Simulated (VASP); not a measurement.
Calculation: LDA (Ceperley-Alder, Perdew-Zunger), VASP's LDA PAW potentials (set 64) (plane waves; VASP).

VASP input:

### KPOINTS
```
k-points along high-symmetry lines
15
Line-mode
Reciprocal
  0.000000   0.000000   0.000000 ! GAMMA
  0.000000   0.500000   0.000000 ! X

  0.000000   0.500000   0.000000 ! X
  0.500000   0.500000   0.000000 ! M

  0.500000   0.500000   0.000000 ! M
  0.000000   0.000000   0.000000 ! GAMMA

  0.000000   0.000000   0.000000 ! GAMMA
  0.500000   0.500000   0.500000 ! R

  0.500000   0.500000   0.500000 ! R
  0.000000   0.500000   0.000000 ! X

  0.500000   0.500000   0.500000 ! R
  0.500000   0.500000   0.000000 ! M
```

**INCAR**
```
SYSTEM = CsSnI3
PREC = Accurate
ENCUT = 520
EDIFF = 1E-7
NELM = 100
ALGO = Normal
LREAL = .FALSE.
LASPH = .TRUE.
ISMEAR = 0
SIGMA = 0.05
LMAXMIX = 4
LWAVE = .FALSE.
LCHARG = .FALSE.
LORBIT = 11
ICHARG = 11
```

### POSCAR
```
CsSnI3
1
    6.0253543993    -0.0000000000    -0.0000000000
   -0.0000000000     6.0253543993     0.0000000000
   -0.0000000000    -0.0000000000     6.0253543993
Cs Sn I
1 1 3
Direct
  0.0000000000   0.0000000000   0.0000000000
  0.5000000000   0.5000000000   0.5000000000
  0.5000000000   0.0000000000   0.5000000000
  0.0000000000   0.5000000000   0.5000000000
  0.5000000000   0.5000000000   0.0000000000
```

POTCAR, in this order: Cs_sv Sn_d I (LDA.64 set). Program: vasp_std. Read from the step before: CHGCAR.

Output of the run:

OSZICAR:
```
       N       E                     dE             d eps       ncg     rms          rms(c)
DAV:   1     0.361215155700E+03    0.36122E+03   -0.18647E+04  4680   0.158E+03
DAV:   2     0.347431737879E+02   -0.32647E+03   -0.31941E+03  5362   0.323E+02
DAV:   3    -0.129065241242E+02   -0.47650E+02   -0.46321E+02  5756   0.129E+02
DAV:   4    -0.151258200770E+02   -0.22193E+01   -0.22090E+01  5550   0.306E+01
DAV:   5    -0.151959912428E+02   -0.70171E-01   -0.70104E-01  7344   0.571E+00
DAV:   6    -0.151966420072E+02   -0.65076E-03   -0.65065E-03  5850   0.458E-01
DAV:   7    -0.151966628854E+02   -0.20878E-04   -0.20877E-04  7386   0.868E-02
DAV:   8    -0.151966631503E+02   -0.26489E-06   -0.26487E-06  5738   0.814E-03
DAV:   9    -0.151966631576E+02   -0.73214E-08   -0.77029E-08  4620   0.150E-03
   1 F= -.15196663E+02 E0= -.15195106E+02  d E =-.311504E-02
```

File OUTCAR:
```
 val. band max:        3.5221757692   @ k =   0.5000   0.5000   0.4643

 cond. band min:       3.6649975031   @ k =   0.5000   0.5000   0.5000



 k-point     1 :       0.0000    0.0000    0.0000
  band No.  band energies     occupation
      1     -18.7888      2.00000
      2     -18.5492      2.00000
      3     -18.5492      2.00000
      4     -18.5102      2.00000
      5     -18.5102      2.00000
      6     -18.5102      2.00000
      7     -10.2845      2.00000
      8      -9.3499      2.00000
      9      -9.3499      2.00000
     10      -5.6058      2.00000
     11      -5.6058      2.00000
     12      -5.6058      2.00000
     13      -2.7960      2.00000
     14      -1.7414      2.00000
     15      -1.7414      2.00000
     16      -1.7414      2.00000
     17       0.9175      2.00000
     18       0.9175      2.00000
     19       0.9175      2.00000
     20       1.1341      2.00000
     21       1.1341      2.00000
     22       1.1341      2.00000
     23       5.2955      0.00000
     24       6.1108      0.00000
     25       6.1108      0.00000
     26       6.5134      0.00000

 k-point     2 :       0.0000    0.0357    0.0000
  band No.  band energies     occupation
      1     -18.7888      2.00000
      2     -18.5492      2.00000
      3     -18.5492      2.00000
      4     -18.5102      2.00000
      5     -18.5102      2.00000
      6     -18.5102      2.00000
      7     -10.2824      2.00000
      8      -9.3527      2.00000
      9      -9.3498      2.00000
     10      -5.6056      2.00000
     11      -5.6056      2.00000
     12      -5.6053      2.00000
     13      -2.8328      2.00000
     14      -1.7400      2.00000
     15      -1.7400      2.00000
     16      -1.6926      2.00000
     17       0.9144      2.00000
     18       0.9146      2.00000
     19       0.9146      2.00000
     20       1.1310      2.00000
     21       1.1310      2.00000
     22       1.1311      2.00000
     23       5.3115      0.00000
...
```

The density is held fixed in this step, so its total energy and stress have no physical meaning. Unless said otherwise, spin-orbit coupling is left out, though it shifts the bands of the heavy elements here. The two band-edge lines at the top of the OUTCAR excerpt don't show a real gap: along this path LDA gives a metal with zero gap at this relaxed volume.

The compound is CsSnI3 in the cubic perovskite structure, the ideal cubic form; the compound distorts at low or room temperature. It was relaxed first, which changed the volume by -9 %.
